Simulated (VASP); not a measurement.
InBiO4:

```
In Bi O
1.0
     4.93090   -0.01097    0.06266
    -0.01310    5.98787   -0.01120
    -0.09119   -0.00991    5.45085
In Bi O
2 2 8
Direct
  0.48900 0.67360 0.23625
  0.49372 0.32666 0.75615
  0.99181 0.82360 0.75679
  0.00334 0.17752 0.25336
  0.25877 0.60612 0.92926
  0.73334 0.58867 0.57737
  0.22062 0.89885 0.42771
  0.76983 0.90077 0.06109
  0.71741 0.40268 0.07755
  0.26166 0.41467 0.42294
  0.76065 0.09894 0.57544
  0.21784 0.10580 0.94174
```

The cell was built by a generator and needn't be a form met in nature.

```yaml
Program: VASP 6.6.1
Task: relaxation of cell and atoms
Functional: PBE
Potentials_or_basis: VASP PAW PBE potentials, release 64 (In_d, Bi_d, O)
Cutoff: 520 eV
k_mesh: 5 × 4 × 4
Occupations: gaussian, width 0.15 eV
Spin: no spin polarisation
```

At the start: pressure 3.6 GPa; volume 13.41 Å³/atom.

Q: Where does the relaxation end?

A: Over 16 steps the energy falls by 36.0 meV/atom and the volume is 13.66 Å³/atom (+1.8 %); space group P2/c (No. 13, to 0.05 Å).

Step by step:
| step | energy change (eV) | largest force (eV/Å) | pressure (GPa) | volume (Å³) |
| --- | --- | --- | --- | --- |
| 1 | 0.0000 | 1.8248 | 3.64 | 160.97 |
| 2 | -0.2034 | 1.6132 | -3.38 | 168.11 |
| 3 | -0.3388 | 0.6613 | -1.28 | 165.13 |
| 4 | -0.4033 | 0.3553 | 0.18 | 163.40 |
| 5 | -0.4058 | 0.3753 | 0.59 | 162.99 |
| 6 | -0.4219 | 0.1864 | 0.07 | 163.65 |
| 7 | -0.4219 | 0.1866 | 0.09 | 163.65 |
| 8 | -0.4265 | 0.1226 | -0.17 | 163.95 |
| 9 | -0.4269 | 0.1202 | -0.22 | 164.06 |
| 10 | -0.4296 | 0.0739 | 0.03 | 163.78 |
| 11 | -0.4297 | 0.0945 | 0.08 | 163.75 |
| 12 | -0.4309 | 0.0366 | 0.07 | 163.78 |
| 13 | -0.4311 | 0.0568 | 0.07 | 163.79 |
| 14 | -0.4316 | 0.0429 | -0.04 | 163.96 |
| 15 | -0.4316 | 0.0497 | -0.07 | 163.99 |
| 16 | -0.4319 | 0.0260 | 0.00 | 163.94 |

Final structure:
```
In Bi O
1.0
     5.00989   -0.00179    0.00144
    -0.00236    5.97447    0.00087
    -0.16099    0.00074    5.47710
In Bi O
2 2 8
Direct
  0.49345 0.67401 0.25192
  0.49334 0.32867 0.75114
  0.99355 0.82669 0.75138
  0.99289 0.17599 0.25134
  0.26037 0.60412 0.92082
  0.72760 0.60275 0.58162
  0.22297 0.90363 0.43239
  0.76388 0.90300 0.07027
  0.72662 0.39935 0.08182
  0.25880 0.39976 0.42140
  0.76297 0.09884 0.56976
  0.22153 0.10107 0.93177
```

The PBE cell relaxation behind this (12 atoms in its input) took 8.8 min on 4 MPI ranks of Intel Xeon Platinum 8259CL (Skylake/Cascade Lake). The command was `mpirun -np 4 vasp_std > vasp.out`. The host was shared, so the time is rough.
